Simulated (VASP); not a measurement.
All values below come from LDA (Ceperley-Alder, Perdew-Zunger), VASP's LDA PAW potentials (set 64) (plane waves; VASP).

VASP ran on this input.

**INCAR**
```
ALGO=Normal
EDIFF=1E-6
EDIFFG=-0.02
ENCUT=520
IBRION=2
ISIF=3
ISMEAR=0
ISPIN=2
LASPH=T
LCHARG=F
LMAXMIX=4
LORBIT=10
LREAL=F
LWAVE=F
NELM=100
NSW=60
PREC=Accurate
SIGMA=0.05
SYSTEM=LiCrO2
```

POSCAR:
```
LiCrO2
1.0
  1.4390944163   0.8308618761   4.6447142519
 -1.4390944163   0.8308618761   4.6447142519
  0.0000000000  -1.6617227885   4.6447142558
Li Cr O
1 1 2
Cartesian
  0.0000000000   0.0000000000   0.0000000000
  0.0000000000   0.0000004818   6.9670713798
 -0.0000000000   0.0000002335   3.3760588432
 -0.0000000000   0.0000007302  10.5580839164
```

KPOINTS:
```
Automatic mesh
0
Gamma
8 8 8
0 0 0
```

POTCAR, in this order: Li_sv Cr_pv O (LDA.64 set). Program: vasp_std. The INCAR's line for the spin-polarised start is left out here.

Output

**OSZICAR**
```
       N       E                     dE             d eps       ncg     rms          rms(c)
DAV:   1     0.266281052107E+03    0.26628E+03   -0.14968E+04  4680   0.165E+03
DAV:   2    -0.208240433566E+02   -0.28711E+03   -0.27890E+03  5484   0.444E+02
DAV:   3    -0.375446803622E+02   -0.16721E+02   -0.16494E+02  4974   0.115E+02
DAV:   4    -0.381812459280E+02   -0.63657E+00   -0.63417E+00  8500   0.198E+01
DAV:   5    -0.381862188143E+02   -0.49729E-02   -0.49677E-02  5598   0.163E+00    0.227E+01
DAV:   6    -0.337994534963E+02    0.43868E+01   -0.58973E+01  5924   0.773E+01    0.168E+01
DAV:   7    -0.322823237883E+02    0.15171E+01   -0.19846E+01  5656   0.546E+01    0.869E+00
DAV:   8    -0.323285576541E+02   -0.46234E-01   -0.10073E+00  5258   0.858E+00    0.542E+00
DAV:   9    -0.322335115856E+02    0.95046E-01   -0.11175E+00  6666   0.951E+00    0.476E+00
DAV:  10    -0.322739529406E+02   -0.40441E-01   -0.12128E-01  5314   0.373E+00    0.256E+00
DAV:  11    -0.322815634460E+02   -0.76105E-02   -0.57287E-02  6084   0.200E+00    0.139E+00
DAV:  12    -0.322866431671E+02   -0.50797E-02   -0.21147E-02  6606   0.156E+00    0.287E-01
DAV:  13    -0.322866821387E+02   -0.38972E-04   -0.19624E-03  5752   0.448E-01    0.112E-01
DAV:  14    -0.322866078243E+02    0.74314E-04   -0.25204E-04  6046   0.128E-01    0.637E-02
DAV:  15    -0.322865933460E+02    0.14478E-04   -0.13549E-04  5680   0.860E-02    0.329E-02
DAV:  16    -0.322865973432E+02   -0.39972E-05   -0.14729E-05  6460   0.404E-02    0.123E-02
DAV:  17    -0.322865963062E+02    0.10370E-05   -0.75317E-06  5288   0.250E-02    0.394E-03
DAV:  18    -0.322865963112E+02   -0.50122E-08   -0.28287E-07  2802   0.542E-03
   1 F= -.32286596E+02 E0= -.32286596E+02  d E =-.322866E+02  mag=     3.0000
       N       E                     dE             d eps       ncg     rms          rms(c)
DAV:   1    -0.322874315402E+02   -0.83523E-03   -0.27491E-02  4796   0.194E+00    0.301E-01
DAV:   2    -0.322867587410E+02    0.67280E-03   -0.19688E-03  4864   0.574E-01    0.175E-01
DAV:   3    -0.322867086515E+02    0.50089E-04   -0.30560E-04  5744   0.151E-01    0.689E-02
DAV:   4    -0.322866897811E+02    0.18870E-04   -0.48998E-05  5200   0.950E-02    0.528E-02
DAV:   5    -0.322866856036E+02    0.41775E-05   -0.66512E-06  5404   0.340E-02    0.325E-02
DAV:   6    -0.322866829561E+02    0.26475E-05   -0.54044E-06  5700   0.213E-02    0.504E-03
DAV:   7    -0.322866829212E+02    0.34888E-07   -0.10102E-06  2876   0.131E-02
   2 F= -.32286683E+02 E0= -.32286683E+02  d E =-.866100E-04  mag=     3.0000
```

OUTCAR:
```
------------------------ aborting loop because EDIFF is reached ----------------------------------------
  FORCE on cell =-STRESS in cart. coord.  units (eV):
  Direction    XX          YY          ZZ          XY          YZ          ZX
  --------------------------------------------------------------------------------------
  Total       -0.0252271     -0.0252271     -0.0534439      0.0000000     -0.0000000      0.0000000
  in kB       -1.2108867     -1.2108867     -2.5652720      0.0000000     -0.0000002      0.0000000
  external PRESSURE =      -1.6623484 kB  Pullay stress =       0.0000000 kB
  volume of cell :       33.38
      direct lattice vectors                 reciprocal lattice vectors
     1.440562669  0.831709572  4.643231060     0.347086601  0.200390541  0.071789076
    -1.440562669  0.831709572  4.643231060    -0.347086601  0.200390541  0.071789076
     0.000000000 -1.663418180  4.643231064     0.000000000 -0.400781082  0.071789118
  FREE ENERGIE OF THE ION-ELECTRON SYSTEM (eV)
  ---------------------------------------------------
  free  energy   TOTEN  =       -32.2866829212 eV

  energy  without entropy=      -32.2866829134  energy(sigma->0) =      -32.28668292

 total charge

# of ion       s       p       d       tot
------------------------------------------
    1        2.018   0.074   0.000   2.092
    2        0.310   6.394   4.211  10.915
    3        1.542   3.498   0.000   5.040
    4        1.542   3.498   0.000   5.040
--------------------------------------------------
tot          5.412  13.464   4.211  23.087

 magnetization (x)

# of ion       s       p       d       tot
------------------------------------------
    1        0.000  -0.002   0.000  -0.002
    2        0.028   0.022   2.715   2.766
    3       -0.001   0.047   0.000   0.046
    4       -0.001   0.047   0.000   0.046
--------------------------------------------------
tot          0.027   0.114   2.715   2.856

 reached required accuracy - stopping structural energy minimisation
```
(Selected blocks of OUTCAR.)

CONTCAR:
```
LiCrO2
   1.00000000000000
     1.4405626688014876    0.8317095723137787    4.6432310604828153
    -1.4405626688014876    0.8317095723137787    4.6432310604828153
     0.0000000000000000   -1.6634181802743127    4.6432310644405979
  Li              Cr              O
     1     1     2
Direct
     0.0000000000000000    0.0000000000000000    0.0000000000000000
     0.5000000000000000    0.5000000000000000    0.5000000000000000
     0.2422499863043611    0.2422499863043611    0.2422499863043611
     0.7577500136956389    0.7577500136956389    0.7577500136956389
```

The run has a spin-polarised start. Other spin orders were not tried in this run.

The structure comes from a computed database's LiCrO2 entry (R-3m); how it stands against other phases isn't given here. This run relaxes it. Symmetry was kept, so distortions that lower it aren't found. The start is the result of an earlier pass.
